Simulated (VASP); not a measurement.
# Sc7VN8 (Fm-3m) in VASP: further runs

One crystal, Sc7VN8, is run at these levels: PBE; tasks: relaxation of cell and atoms.

All numbers are computed with VASP 6.6.1; they aren't measurements. Logs are shortened: lines on timing, memory, paths and dates and some standing lists are left out, and cuts for length are marked.

## 1. Starting point

It takes space group Fm-3m (No. 225, cubic). Conventional cell: a = 8.612 Å, b = 8.612 Å, c = 8.612 Å, α = 90.00°, β = 90.00°, γ = 90.00°. Around Sc (site symmetry m-3m) lie 6 N at 2.15 Å. Around Sc (site symmetry mmm) lie 6 N at 2.15 Å. V (site symmetry m-3m) is surrounded by 6 N at 2.15 Å. Around N (site symmetry -43m) lie 6 Sc at 2.15 Å. N (site symmetry 4mm) is surrounded by 5 Sc at 2.15 Å and 1 V at 2.15 Å.

The cell was built by a generator and needn't be a form met in nature.

## 2. Relaxation of cell and atoms, PBE

File INCAR:

```
  ALGO = Normal
  EDIFF = 1E-6
  EDIFFG = -0.01
  ENCUT = 600
  GGA = PE
  IBRION = 2
  ISIF = 3
  ISMEAR = 1
  KPAR = 4
  LASPH = T
  LCHARG = F
  LREAL = F
  LWAVE = F
  NELM = 80
  NSW = 90
  PREC = Accurate
  SIGMA = 0.1
```

File KPOINTS:

```
k-points
0
Gamma
  8 8 8
```

File POSCAR:

```
Sc7VN8
1.0
   -4.3061961200      4.3061961200      0.0000000000
   -4.3061961200      0.0000000000      4.3061961200
    0.0000000000      4.3061961200      4.3061961200
Sc V N
7 1 8
Direct
    0.0000000000      0.0000000000      0.0000000000
    0.5000000000      0.0000000000      0.0000000000
    0.0000000000      0.5000000000      0.0000000000
    0.0000000000      0.0000000000      0.5000000000
    0.5000000000      0.5000000000      0.0000000000
    0.5000000000      0.0000000000      0.5000000000
    0.0000000000      0.5000000000      0.5000000000
    0.5000000000      0.5000000000      0.5000000000
    0.7500000000      0.7500000000      0.7500000000
    0.2500000000      0.7500000000      0.7500000000
    0.7500000000      0.2500000000      0.7500000000
    0.7500000000      0.7500000000      0.2500000000
    0.2500000000      0.2500000000      0.7500000000
    0.2500000000      0.7500000000      0.2500000000
    0.7500000000      0.2500000000      0.2500000000
    0.2500000000      0.2500000000      0.2500000000
```

Potentials or basis: VASP PAW PBE potentials, release 64 (Sc_sv, V_sv, N).

On the command line:

```console
$ cat potpaw_PBE.64/Sc_sv/POTCAR potpaw_PBE.64/V_sv/POTCAR potpaw_PBE.64/N/POTCAR > POTCAR
$ mpirun -np 4 vasp_std > vasp.out
```

OUTCAR:

```text
EDIFF = 1E-6
   EDIFFG = -0.01
   ENCUT = 600
   GGA = PE
   IBRION = 2
   ISIF = 3
   ISMEAR = 1
   LASPH = T
   LREAL = F
   NELM = 80
   NSW = 90
   PREC = Accurate

 ion  position               nearest neighbor table
   1  0.000  0.000  0.000-  10 2.15  11 2.15  12 2.15  13 2.15  14 2.15  15 2.15   2 3.04   3 3.04
                             4 3.04   4 3.04   6 3.04   7 3.04   3 3.04   5 3.04   7 3.04   2 3.04
   2  0.500  0.000  0.000-   9 2.15  11 2.15  12 2.15  13 2.15  14 2.15  16 2.15   1 3.04   5 3.04
                             6 3.04   4 3.04   6 3.04   8 3.04   3 3.04   5 3.04   8 3.04   1 3.04
   3  0.000  0.500  0.000-   9 2.15  10 2.15  12 2.15  13 2.15  15 2.15  16 2.15   1 3.04   5 3.04
                             7 3.04   4 3.04   7 3.04   8 3.04   1 3.04   2 3.04   4 3.04   2 3.04
   4  0.000  0.000  0.500-   9 2.15  10 2.15  11 2.15  14 2.15  15 2.15  16 2.15   1 3.04   6 3.04
                             7 3.04   1 3.04   2 3.04   3 3.04   3 3.04   7 3.04   8 3.04   2 3.04
   5  0.500  0.500  0.000-   9 2.15  10 2.15  11 2.15  14 2.15  15 2.15  16 2.15   2 3.04   3 3.04
                             8 3.04   6 3.04   7 3.04   8 3.04   1 3.04   2 3.04   6 3.04   1 3.04
   6  0.500  0.000  0.500-   9 2.15  10 2.15  12 2.15  13 2.15  15 2.15  16 2.15   2 3.04   4 3.04
                             8 3.04   1 3.04   2 3.04   5 3.04   5 3.04   7 3.04   8 3.04   1 3.04
   7  0.000  0.500  0.500-   9 2.15  11 2.15  12 2.15  13 2.15  14 2.15  16 2.15   3 3.04   4 3.04
                             8 3.04   1 3.04   3 3.04   5 3.04   1 3.04   4 3.04   6 3.04   5 3.04
   8  0.500  0.500  0.500-  10 2.15  11 2.15  12 2.15  13 2.15  14 2.15  15 2.15   5 3.04   6 3.04
                             7 3.04   2 3.04   3 3.04   5 3.04   2 3.04   4 3.04   6 3.04   3 3.04
   9  0.750  0.750  0.750-   2 2.15   3 2.15   4 2.15   5 2.15   6 2.15   7 2.15
  10  0.250  0.750  0.750-   1 2.15   3 2.15   4 2.15   5 2.15   6 2.15   8 2.15
  11  0.750  0.250  0.750-   1 2.15   2 2.15   4 2.15   5 2.15   7 2.15   8 2.15
  12  0.750  0.750  0.250-   1 2.15   2 2.15   3 2.15   6 2.15   7 2.15   8 2.15
  13  0.250  0.250  0.750-   1 2.15   2 2.15   3 2.15   6 2.15   7 2.15   8 2.15
  14  0.250  0.750  0.250-   1 2.15   2 2.15   4 2.15   5 2.15   7 2.15   8 2.15
  15  0.750  0.250  0.250-   1 2.15   3 2.15   4 2.15   5 2.15   6 2.15   8 2.15
  16  0.250  0.250  0.250-   2 2.15   3 2.15   4 2.15   5 2.15   6 2.15   7 2.15

  LATTYP: Found a face centered cubic cell.
 ALAT       =     8.6123922400

  Lattice vectors:

 A1 = (  -4.3061961200,   4.3061961200,   0.0000000000)
 A2 = (  -4.3061961200,   0.0000000000,   4.3061961200)
 A3 = (   0.0000000000,   4.3061961200,   4.3061961200)

Analysis of symmetry for initial positions (statically):
=====================================================================
 Subroutine PRICEL returns:
 Original cell was already a primitive cell.

 Routine SETGRP: Setting up the symmetry group for a
 face centered cubic supercell.

 Subroutine GETGRP returns: Found 48 space group operations
 (whereof 48 operations were pure point group operations)
 out of a pool of 48 trial point group operations.

The static configuration has the point symmetry O_h .

Analysis of symmetry for dynamics (positions and initial velocities):
=====================================================================
[... 165 lines left out ...]
   AEXX    =    0.0000 exact exchange contribution
   IVDW    =     0    specifies the selected vdW correction
   LEPSILON=     F    determine dielectric tensor
   LRPA    =     F    only Hartree local field effects (RPA)
 conjugate gradient relaxation of ions
 non-spin polarized calculation
 Methfessel and Paxton  Order N= 1 SIGMA  =   0.10
  energy-cutoff  :      600.00
  volume of cell :      159.70
 maximum number of plane-waves:      5360
 NGX is ok and might be reduce to    50
   NGX = 25   NGY = 25   NGZ = 25

--------------------------------------- Ionic step        1  -------------------------------------------

 number of electron     130.0000005 magnetization

 Free energy of the ion-electron system (eV)
  ---------------------------------------------------
  ext. energy  EPLUGINS =         0.00000000
  ---------------------------------------------------
  free energy    TOTEN  =      -146.35545924 eV

  energy without entropy =     -146.35954473  energy(sigma->0) =     -146.35682107

------------------------ aborting loop because EDIFF is reached ----------------------------------------

  FORCE on cell =-STRESS in cart. coord.  units (eV):
  Direction    XX          YY          ZZ          XY          YZ          ZX
  --------------------------------------------------------------------------------------
  -------------------------------------------------------------------------------------
  Total       27.2270822     27.2270822     27.2270822      0.0000000      0.0000000      0.0000000
  in kB      273.1494141    273.1494141    273.1494141      0.0000000      0.0000000      0.0000000
  external PRESSURE =     273.1494141 kB  Pullay stress =       0.0000000 kB
[... 387 lines left out ...]
--------------------------------------- Ionic step        9  -------------------------------------------

 number of electron     130.0000020 magnetization

 Free energy of the ion-electron system (eV)
  ---------------------------------------------------
  ext. energy  EPLUGINS =         0.00000000
  ---------------------------------------------------
  free energy    TOTEN  =      -147.93956203 eV

  energy without entropy =     -147.94340227  energy(sigma->0) =     -147.94084211

 E-fermi :   6.8476     XC(G=0): -12.1028

 val. band max:        6.8033035302   @ k =  -0.3750   0.3750   0.1250
 cond. band min:       6.8666968986   @ k =  -0.2500   0.1250   0.0000
 fundamental gap:      0.0633933684
 Fermi energy:         6.8476320257

 k-point     1 :       0.0000    0.0000    0.0000
  band No.  band energies     occupation
      1     -58.6075      2.00000
      2     -42.3553      2.00000
      3     -41.9548      2.00000
      4     -41.8865      2.00000
      5     -41.8865      2.00000
      6     -41.8865      2.00000
[... 1909 lines left out ...]
     76       9.8016      0.00000
     77       9.8545      0.00000

 [... further k-points ...]

 [bands above 77 left out]

------------------------ aborting loop because EDIFF is reached ----------------------------------------

  FORCE on cell =-STRESS in cart. coord.  units (eV):
  Direction    XX          YY          ZZ          XY          YZ          ZX
  --------------------------------------------------------------------------------------
  -------------------------------------------------------------------------------------
  Total       -0.0065077     -0.0065077     -0.0065077      0.0000000      0.0000000     -0.0000000
  in kB       -0.0588989     -0.0588989     -0.0588989      0.0000000      0.0000000     -0.0000000
  external PRESSURE =      -0.0588989 kB  Pullay stress =       0.0000000 kB
[... 31 lines left out ...]
  FREE ENERGIE OF THE ION-ELECTRON SYSTEM (eV)
  ---------------------------------------------------
  free  energy   TOTEN  =      -147.9395620283 eV

  energy  without entropy=     -147.9434022666  energy(sigma->0) =     -147.94084211

 reached required accuracy - stopping structural energy minimisation
```

CONTCAR:

```text
Sc7VN8
   1.00000000000000
    -4.4565745966859156    4.4565745966859156   -0.0000000000000000
    -4.4565745966859156    0.0000000000000000    4.4565745966859156
    -0.0000000000000000    4.4565745966859156    4.4565745966859156
  Sc              V               N
     7     1     8
Direct
     0.0000000000000000    0.0000000000000000    0.0000000000000000
     0.5000000000000000    0.0000000000000000    0.0000000000000000
     0.0000000000000000    0.5000000000000000    0.0000000000000000
     0.0000000000000000    0.0000000000000000    0.5000000000000000
     0.5000000000000000    0.5000000000000000    0.0000000000000000
     0.5000000000000000    0.0000000000000000    0.5000000000000000
[... 8 lines left out ...]
     0.7425340017109230    0.2574659982890772    0.2574659982890772
     0.2500000000000000    0.2500000000000000    0.2500000000000000

  0.00000000E+00  0.00000000E+00  0.00000000E+00
  0.00000000E+00  0.00000000E+00  0.00000000E+00
  0.00000000E+00  0.00000000E+00  0.00000000E+00
  0.00000000E+00  0.00000000E+00  0.00000000E+00
  0.00000000E+00  0.00000000E+00  0.00000000E+00
  0.00000000E+00  0.00000000E+00  0.00000000E+00
[... 8 lines left out ...]
  0.00000000E+00  0.00000000E+00  0.00000000E+00
  0.00000000E+00  0.00000000E+00  0.00000000E+00
```

Run time: 15 min. Hardware: 4 MPI ranks of AMD EPYC 9R45 (Zen 5), shared host; peak memory 0.6 GiB.

Results:

| Item | Value |
| --- | --- |
| Free energy | -147.9396 eV |
| Relaxed volume | 11.06 Å³/atom |
| Relaxed cell | a = 6.303 Å, b = 6.303 Å, c = 6.303 Å, α = 60.00°, β = 60.00°, γ = 60.00° |
| Space group after relaxing (to 0.05 Å) | Fm-3m (No. 225) |
| Energy gained by relaxing | 99.0 meV/atom |
| Ionic steps | 9 |
| Pressure after relaxing | 0.0 GPa |
| Band gap on the k mesh | none (metal or under the smearing width) |

Step by step:
```
step  energy change (eV)  largest force (eV/Å)  pressure (GPa)  volume (Å³)
   1              0.0000                1.3298           27.31       159.70
   2              0.2963                0.0426          -21.21       202.35
   3             -1.5275                0.5003           -1.42       178.38
   4             -1.5287                0.5172           -0.82       177.86
   5             -1.5283                0.5294           -0.38       177.49
   6             -1.5770                0.1878            0.30       176.79
   7             -1.5828                0.0171            0.68       176.45
   8             -1.5829                0.0204           -0.67       177.58
   9             -1.5841                0.0009           -0.01       177.02
```

Final structure:
```
Sc V N
1.0
    -4.45657    4.45657    0.00000
    -4.45657    0.00000    4.45657
     0.00000    4.45657    4.45657
Sc V N
7 1 8
Direct
  0.00000 0.00000 0.00000
  0.50000 0.00000 0.00000
  0.00000 0.50000 0.00000
  0.00000 0.00000 0.50000
  0.50000 0.50000 0.00000
  0.50000 0.00000 0.50000
  0.00000 0.50000 0.50000
  0.50000 0.50000 0.50000
  0.75000 0.75000 0.75000
  0.25747 0.74253 0.74253
  0.74253 0.25747 0.74253
  0.74253 0.74253 0.25747
  0.25747 0.25747 0.74253
  0.25747 0.74253 0.25747
  0.74253 0.25747 0.25747
  0.25000 0.25000 0.25000
```

Caveat: the run has no spin polarisation.

## 3. Relaxation of cell and atoms, PBE

This run uses another cell than the first one, of 11.06 Å³/atom, 1.108 times its volume.

INCAR: that of step 2 with these lines changed.

```diff
@@ -1,4 +1,4 @@
   ALGO = Normal
-  EDIFF = 1E-6
-  EDIFFG = -0.01
+  EDIFF = 1E-7
+  EDIFFG = -0.005
   ENCUT = 600
```

KPOINTS is that of step 2.

File POSCAR:

```
Sc7VN8                                  
1.0
   -4.4565745967      4.4565745967     -0.0000000000
   -4.4565745967      0.0000000000      4.4565745967
   -0.0000000000      4.4565745967      4.4565745967
  Sc              V               N             
     7     1     8
Direct
     0.0000000000000000    0.0000000000000000    0.0000000000000000
     0.5000000000000000    0.0000000000000000    0.0000000000000000
     0.0000000000000000    0.5000000000000000    0.0000000000000000
     0.0000000000000000    0.0000000000000000    0.5000000000000000
     0.5000000000000000    0.5000000000000000    0.0000000000000000
     0.5000000000000000    0.0000000000000000    0.5000000000000000
     0.0000000000000000    0.5000000000000000    0.5000000000000000
     0.5000000000000000    0.5000000000000000    0.5000000000000000
     0.7500000000000000    0.7500000000000000    0.7500000000000000
     0.2574659982890772    0.7425340017109230    0.7425340017109230
     0.7425340017109230    0.2574659982890772    0.7425340017109230
     0.7425340017109230    0.7425340017109230    0.2574659982890772
     0.2574659982890772    0.2574659982890772    0.7425340017109230
     0.2574659982890772    0.7425340017109230    0.2574659982890772
     0.7425340017109230    0.2574659982890772    0.2574659982890772
     0.2500000000000000    0.2500000000000000    0.2500000000000000
```

Potentials or basis: VASP PAW PBE potentials, release 64 (Sc_sv, V_sv, N).

On the command line:

```console
$ cat potpaw_PBE.64/Sc_sv/POTCAR potpaw_PBE.64/V_sv/POTCAR potpaw_PBE.64/N/POTCAR > POTCAR
$ mpirun -np 4 vasp_std > vasp.out
```

Wall time 3.3 min (4 MPI ranks of AMD EPYC 9R45 (Zen 5), shared host); peak memory 0.58 GiB.

Results (log left out):

```yaml
Free_energy: -147.9627 eV
Pressure_after_relaxing: -0.1 GPa
Band_gap_on_the_k_mesh: none (metal or under the smearing width)
```

Final structure:
```cif
data_structure
_symmetry_space_group_name_H-M 'P 1'
_symmetry_Int_Tables_number 1
_cell_length_a 6.3025
_cell_length_b 6.3025
_cell_length_c 6.3025
_cell_angle_alpha 60.000
_cell_angle_beta 60.000
_cell_angle_gamma 60.000
_cell_volume 177.02
loop_
_atom_site_label
_atom_site_type_symbol
_atom_site_fract_x
_atom_site_fract_y
_atom_site_fract_z
_atom_site_occupancy
Sc1 Sc 0.00000 0.00000 0.00000 1
Sc2 Sc 0.50000 0.00000 0.00000 1
Sc3 Sc 0.00000 0.50000 0.00000 1
Sc4 Sc 0.00000 0.00000 0.50000 1
Sc5 Sc 0.50000 0.50000 0.00000 1
Sc6 Sc 0.50000 0.00000 0.50000 1
Sc7 Sc 0.00000 0.50000 0.50000 1
V1 V 0.50000 0.50000 0.50000 1
N1 N 0.75000 0.75000 0.75000 1
N2 N 0.25747 0.74253 0.74253 1
N3 N 0.74253 0.25747 0.74253 1
N4 N 0.74253 0.74253 0.25747 1
N5 N 0.25747 0.25747 0.74253 1
N6 N 0.25747 0.74253 0.25747 1
N7 N 0.74253 0.25747 0.25747 1
N8 N 0.25000 0.25000 0.25000 1
```

Levels at points of the mesh, in eV from the Fermi level:
```
           k point  band 61  band 62  band 63  band 64  band 65  band 66  band 67  band 68  band 69  band 70
(0.00, 0.00, 0.00)    -1.81    -1.26    -1.26    -1.26    -0.84    -0.84    -0.84     0.82     0.82     0.82
(0.50, 0.00, 0.00)    -2.63    -2.63    -2.48    -2.48     0.11     0.28     0.28     1.47     1.47     1.60
(0.50, 0.50, 0.00)    -1.86    -1.86    -1.72    -1.72    -0.71     0.30     0.68     0.68     1.84     1.89
```

Caveat: the relaxation stopped at its first step, so nothing moved; the run has no spin polarisation. With open d or f shells a metallic result of PBE can be an artefact of self-interaction; +U or a hybrid may open a gap.
